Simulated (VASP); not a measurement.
# MnBr2 (MnBr2 monolayer) in VASP: single point with LDA+U

Aim: the single point of MnBr2 (MnBr2 monolayer) with LDA+U.

Program: VASP 6.6.1. These are calculated values, not measurements. Logs are shortened: lines on timing, memory, paths and dates and some standing lists are left out, and cuts for length are marked.

### 1 Starting point

The cell holds a slab with vacuum, 9 atoms: a = 3.820 Å, b = 11.460 Å, c = 18.095 Å, α = 90.00°, β = 90.00°, γ = 120.00°.

### 2 Single point, LDA+U, collinear spin, twin_end start

INCAR reads:

```
ALGO = Normal
EDIFF = 1E-6
ENCUT = 520
ISIF = 2
ISMEAR = -1
ISPIN = 2
KPAR = 4
LASPH = T
LCHARG = F
LDAU = T
LDAUJ = 0 0
LDAUL = 2 -1
LDAUPRINT = 1
LDAUTYPE = 2
LDAUU = 2.4 0
LMAXMIX = 4
LORBIT = 11
LREAL = F
LWAVE = F
MAGMOM = 4.75 4.75 -4.73 0.07 0.02 -0.02 0.07 -0.02 0.02
NBANDS = 54
NELECT = 81.75
NELM = 150
PREC = Accurate
SIGMA = 0.07
```

KPOINTS reads:

```
k-points
0
Gamma
  12 4 1
```

POSCAR reads:

```
MnBr2
1.0
    3.8199999750      0.0000000000      0.0000000000
   -5.7299999640      9.9246510630      0.0000000000
    0.0000000000      0.0000000000     18.0950000000
Mn Br
3 6
Direct
    0.0000000000      0.0000000000      0.5000000000
    0.0000000000      0.3333333330      0.5000000000
    0.0000000000      0.6666666670      0.5000000000
    0.6666666670      0.1111111110      0.5855210000
    0.6666666670      0.4444444440      0.5855210000
    0.6666666670      0.7777777780      0.5855210000
    0.3333333330      0.2222222220      0.4144790000
    0.3333333330      0.5555555560      0.4144790000
    0.3333333330      0.8888888890      0.4144790000
```

Potentials or basis: VASP PAW LDA potentials, release 64 (Mn_pv, Br).

On the command line:

```
> cat potpaw_LDA.64/Mn_pv/POTCAR potpaw_LDA.64/Br/POTCAR > POTCAR
> mpirun -np 4 vasp_std > vasp.out
```

OUTCAR:

```text
EDIFF = 1E-6
   ENCUT = 520
   ISIF = 2
   ISMEAR = -1
   ISPIN = 2
   LASPH = T
   LORBIT = 11
   LREAL = F
   NELECT = 81.75
   NELM = 150
   PREC = Accurate

 ion  position               nearest neighbor table
   1  0.000  0.000  0.500-   6 2.69   7 2.69   4 2.69   9 2.69   4 2.69   9 2.69
   2  0.000  0.333  0.500-   4 2.69   5 2.69   7 2.69   5 2.69   7 2.69   8 2.69
   3  0.000  0.667  0.500-   9 2.69   8 2.69   6 2.69   6 2.69   8 2.69   5 2.69
   4  0.667  0.111  0.586-   2 2.69   1 2.69   1 2.69
   5  0.667  0.444  0.586-   2 2.69   2 2.69   3 2.69
   6  0.667  0.778  0.586-   1 2.69   3 2.69   3 2.69
   7  0.333  0.222  0.414-   1 2.69   2 2.69   2 2.69
   8  0.333  0.556  0.414-   3 2.69   3 2.69   2 2.69
   9  0.333  0.889  0.414-   3 2.69   1 2.69   1 2.69

  LATTYP: Found a base centered orthorhombic cell.
 ALAT       =     3.8199999750
 B/A-ratio  =     5.1961524230
 C/A-ratio  =     4.7369110258

  Lattice vectors:

 A1 = (   1.9099999890,  -9.9246510630,   0.0000000000)
 A2 = (   1.9099999860,   9.9246510630,   0.0000000000)
 A3 = (   0.0000000000,   0.0000000000,  18.0950000000)

Analysis of symmetry for initial positions (statically):
=====================================================================
 Subroutine PRICEL returns following result:

  LATTYP: Found a hexagonal cell.
 ALAT       =     3.8199999750
 C/A-ratio  =     4.7369110258

  Lattice vectors:

 A1 = (   3.8199999750,   0.0000000000,   0.0000000000)
 A2 = (  -1.9099999861,   3.3082170177,   0.0000000000)
 A3 = (   0.0000000000,   0.0000000000,  18.0950000000)

   3 primitive cells build up your supercell.

 Routine SETGRP: Setting up the symmetry group for a
 base centered orthorhombic supercell.

 Subroutine GETGRP returns: Found  4 space group operations
 (whereof  4 operations were pure point group operations)
 out of a pool of  8 trial point group operations.

The static configuration has the point symmetry C_2h.

Analysis of symmetry for dynamics (positions and initial velocities):
=====================================================================
 Subroutine PRICEL returns following result:

[... 279 lines left out ...]

 number of electron      81.7499988 magnetization       4.7994026

 Free energy of the ion-electron system (eV)
  ---------------------------------------------------
  ext. energy  EPLUGINS =         0.00000000
  ---------------------------------------------------
  free energy    TOTEN  =       -45.15318644 eV

  energy without entropy =      -45.08534002  energy(sigma->0) =      -45.11926323

 E-fermi :   0.4067     XC(G=0):  -4.3129

 val. band max:        0.3533407740   @ k =   0.0000   0.0000   0.0000
 cond. band min:       0.4069719147   @ k =   0.0000   0.5000   0.0000
 fundamental gap:      0.0536311406
 Fermi energy:         0.4066500169

 spin component 1

 k-point     1 :       0.0000    0.0000    0.0000
  band No.  band energies     occupation
      1     -50.8423      1.00000
      2     -50.8411      1.00000
      3     -50.6975      1.00000
      4     -50.6970      1.00000
      5     -50.6308      1.00000
      6     -50.6303      1.00000
[... 924 lines left out ...]
     51       2.6007      0.00000
     52       2.6879      0.00000
 Fermi energy:         0.4066500169

 spin component 2

 k-point     1 :       0.0000    0.0000    0.0000
  band No.  band energies     occupation
      1     -50.8443      1.00000
      2     -50.6456      1.00000
      3     -50.5488      1.00000
      4     -46.5204      1.00000
      5     -46.5186      1.00000
      6     -46.4631      1.00000
[... 924 lines left out ...]
     51       2.6501      0.00000
     52       3.0316      0.00000
 [bands above 52 left out]

------------------------ aborting loop because EDIFF is reached ----------------------------------------

  FORCE on cell =-STRESS in cart. coord.  units (eV):
  Direction    XX          YY          ZZ          XY          YZ          ZX
  --------------------------------------------------------------------------------------
  -------------------------------------------------------------------------------------
  Total       -1.7949199     -1.1932189     -2.1381783      0.0000000      0.0253000     -0.0000000
  in kB       -4.1919728     -2.7867212     -4.9936409      0.0000000      0.0590872     -0.0000000
  external PRESSURE =      -3.9907783 kB  Pullay stress =       0.0000000 kB

 VOLUME and BASIS-vectors are now :
 -----------------------------------------------------------------------------
  energy-cutoff  :      520.00
  volume of cell :      686.02
      direct lattice vectors                 reciprocal lattice vectors
     3.819999975  0.000000000  0.000000000     0.261780106  0.151138815  0.000000000
    -5.729999964  9.924651063  0.000000000     0.000000000  0.100759210  0.000000000
     0.000000000  0.000000000 18.095000000     0.000000000  0.000000000  0.055263885

 POSITION                                       TOTAL-FORCE (eV/Angst)
 -----------------------------------------------------------------------------------
      0.00000      0.00000      9.04750        -0.000000      0.009199      0.005449
     -1.91000      3.30822      9.04750         0.000000     -0.009199     -0.005449
     -3.82000      6.61643      9.04750         0.000000     -0.000000      0.000000
      1.91000      1.10274     10.59500        -0.000000      0.005935     -0.358606
      0.00000      4.41096     10.59500         0.000000     -0.005580     -0.352016
     -1.91000      7.71917     10.59500        -0.000000      0.007997     -0.366214
     -0.00000      2.20548      7.50000         0.000000     -0.005935      0.358606
     -1.91000      5.51370      7.50000         0.000000     -0.007997      0.366214
     -3.82000      8.82191      7.50000        -0.000000      0.005580      0.352016
 -----------------------------------------------------------------------------------
    total drift:                                0.000000     -0.000007      0.000001

  FREE ENERGIE OF THE ION-ELECTRON SYSTEM (eV)
  ---------------------------------------------------
  free  energy   TOTEN  =       -45.1531864426 eV

  energy  without entropy=      -45.0853400163  energy(sigma->0) =      -45.11926323

 total charge

# of ion       s       p       d       tot
------------------------------------------
    1        0.203   6.145   4.996  11.343
    2        0.203   6.145   4.996  11.343
    3        0.203   6.144   5.000  11.347
    4        1.611   3.249   0.019   4.879
    5        1.611   3.249   0.019   4.879
    6        1.611   3.249   0.019   4.878
    7        1.611   3.249   0.019   4.879
    8        1.611   3.249   0.019   4.878
    9        1.611   3.249   0.019   4.879
--------------------------------------------------
tot         10.275  37.927  15.104  63.306

 magnetization (x)

# of ion       s       p       d       tot
------------------------------------------
    1        0.023   0.018   4.301   4.342
    2        0.023   0.018   4.301   4.342
    3       -0.021  -0.018  -4.289  -4.328
    4        0.006   0.054   0.004   0.063
    5        0.002   0.019   0.001   0.022
    6       -0.002  -0.015  -0.000  -0.017
    7        0.006   0.054   0.004   0.063
    8       -0.002  -0.015  -0.000  -0.017
    9        0.002   0.019   0.001   0.022
--------------------------------------------------
tot          0.037   0.134   4.321   4.492
```

OSZICAR:

```text
N       E                     dE             d eps       ncg     rms          rms(c)
DAV:   1     0.673763908246E+03    0.67376E+03   -0.36883E+04  4488   0.119E+03
DAV:   2     0.487924454700E+02   -0.62497E+03   -0.60394E+03  4704   0.281E+02
DAV:   3    -0.418362631574E+02   -0.90629E+02   -0.89957E+02  4416   0.100E+02
[... 15 lines left out ...]
DAV:  19    -0.451530929240E+02   -0.14059E-03   -0.64114E-05  3858   0.282E-02    0.154E-02
DAV:  20    -0.451531537193E+02   -0.60795E-04   -0.41195E-05  3786   0.204E-02    0.871E-03
DAV:  21    -0.451531705406E+02   -0.16821E-04   -0.67003E-06  3300   0.671E-03    0.374E-03
DAV:  22    -0.451531841908E+02   -0.13650E-04   -0.93699E-06  2860   0.556E-03    0.291E-03
DAV:  23    -0.451531860051E+02   -0.18143E-05   -0.11038E-06  2738   0.312E-03    0.183E-03
DAV:  24    -0.451531864426E+02   -0.43743E-06   -0.28352E-07  2578   0.173E-03
   1 F= -.45153186E+02 E0= -.45119263E+02  d E =-.678464E-01  mag=     4.7996
```

stdout:

```text
POSCAR found type information on POSCAR MnBr
 POSCAR found :  2 types and       9 ions
 scaLAPACK will be used
 LDA part: xc-table for (Slater(with rela. corr.)+CA(PZ))
 , standard interpolation
 POSCAR, INCAR and KPOINTS ok, starting setup
 FFT: planning ... GRIDC
 FFT: planning ... GRID_SOFT
 FFT: planning ... GRID
 WAVECAR not read
 entering main loop
 the old and the new charge density differ
 old charge density:    81.00000 new   81.75000
BRMIX: very serious problems
 the old and the new charge density differ
 old charge density:    81.00000 new   81.75000
BRMIX: very serious problems
 the old and the new charge density differ
 old charge density:    81.00000 new   81.75000
BRMIX: very serious problems
 the old and the new charge density differ
 old charge density:    81.00000 new   81.75000
    0.165E+01
```

It took 8.2 min on 4 MPI ranks of Intel Xeon Platinum 8559C (Emerald Rapids), shared host; peak memory 1.1 GiB.

Results:

| Property | Result |
| --- | --- |
| Free energy | -45.1532 eV |
| Largest force | 0.366 eV/Å |
| Band gap on the k mesh | none (metal or under the smearing width) |
| Net moment | 4.80 μB per cell |
| Site moments | Mn +4.34, -4.33; Br +0.06, +0.02, -0.02 μB |
| Valence electrons inside the program's atomic spheres | Mn 11.34, 11.35; Br 4.88 |

Forces in eV/Å, atoms in the order of the input:
```
Mn   0.000  0.009  0.005
Mn   0.000 -0.009 -0.005
Mn   0.000  0.000  0.000
Br   0.000  0.006 -0.359
Br   0.000 -0.006 -0.352
Br   0.000  0.008 -0.366
Br   0.000 -0.006  0.359
Br   0.000 -0.008  0.366
Br   0.000  0.006  0.352
```

Levels at points of the mesh, in eV from the Fermi level:
Spin up:
| k point | band 40 | band 41 | band 42 | band 43 | band 44 | band 45 | band 46 | band 47 |
| --- | --- | --- | --- | --- | --- | --- | --- | --- |
| (0.00, 0.00, 0.00) | -3.11 | -2.70 | -2.65 | -2.61 | -0.17 | -0.06 | 0.55 | 0.76 |
| (0.50, 0.00, 0.00) | -3.08 | -2.91 | -2.84 | -2.80 | 0.43 | 0.51 | 0.73 | 1.25 |
| (0.00, 0.50, 0.00) | -3.15 | -2.98 | -2.68 | -2.59 | -0.17 | 0.33 | 0.34 | 0.76 |
Spin down:
```csv
k point,band 34,band 35,band 36,band 37,band 38,band 39,band 40,band 41,band 42,band 43
"(0.00, 0.00, 0.00)",-4.02,-3.70,-3.68,-2.88,-2.64,-0.27,-0.05,0.00,0.47,0.55
"(0.50, 0.00, 0.00)",-4.47,-4.34,-4.26,-2.96,-2.84,0.09,0.21,0.71,0.75,0.76
"(0.00, 0.50, 0.00)",-4.09,-3.94,-3.81,-3.05,-2.62,-0.26,0.00,0.33,0.34,0.55
```

Eigenvalues of the final occupation matrices:
| site | spin | trace | eigenvalues |
| --- | --- | --- | --- |
| site 1 d | 1 | 4.66 | 0.92 0.92 0.92 0.95 0.95 |
| site 1 d | 2 | 0.35 | 0.02 0.03 0.08 0.08 0.14 |
| site 2 d | 1 | 4.66 | 0.92 0.92 0.92 0.95 0.95 |
| site 2 d | 2 | 0.35 | 0.02 0.03 0.08 0.08 0.14 |
| site 3 d | 1 | 0.36 | 0.02 0.02 0.08 0.08 0.17 |
| site 3 d | 2 | 4.66 | 0.92 0.92 0.92 0.95 0.95 |

Caveat: the cell carries a net charge on a neutralising background, which shifts energy and pressure; the cell is charged against a uniform background, so pressure and absolute levels hang on convention.
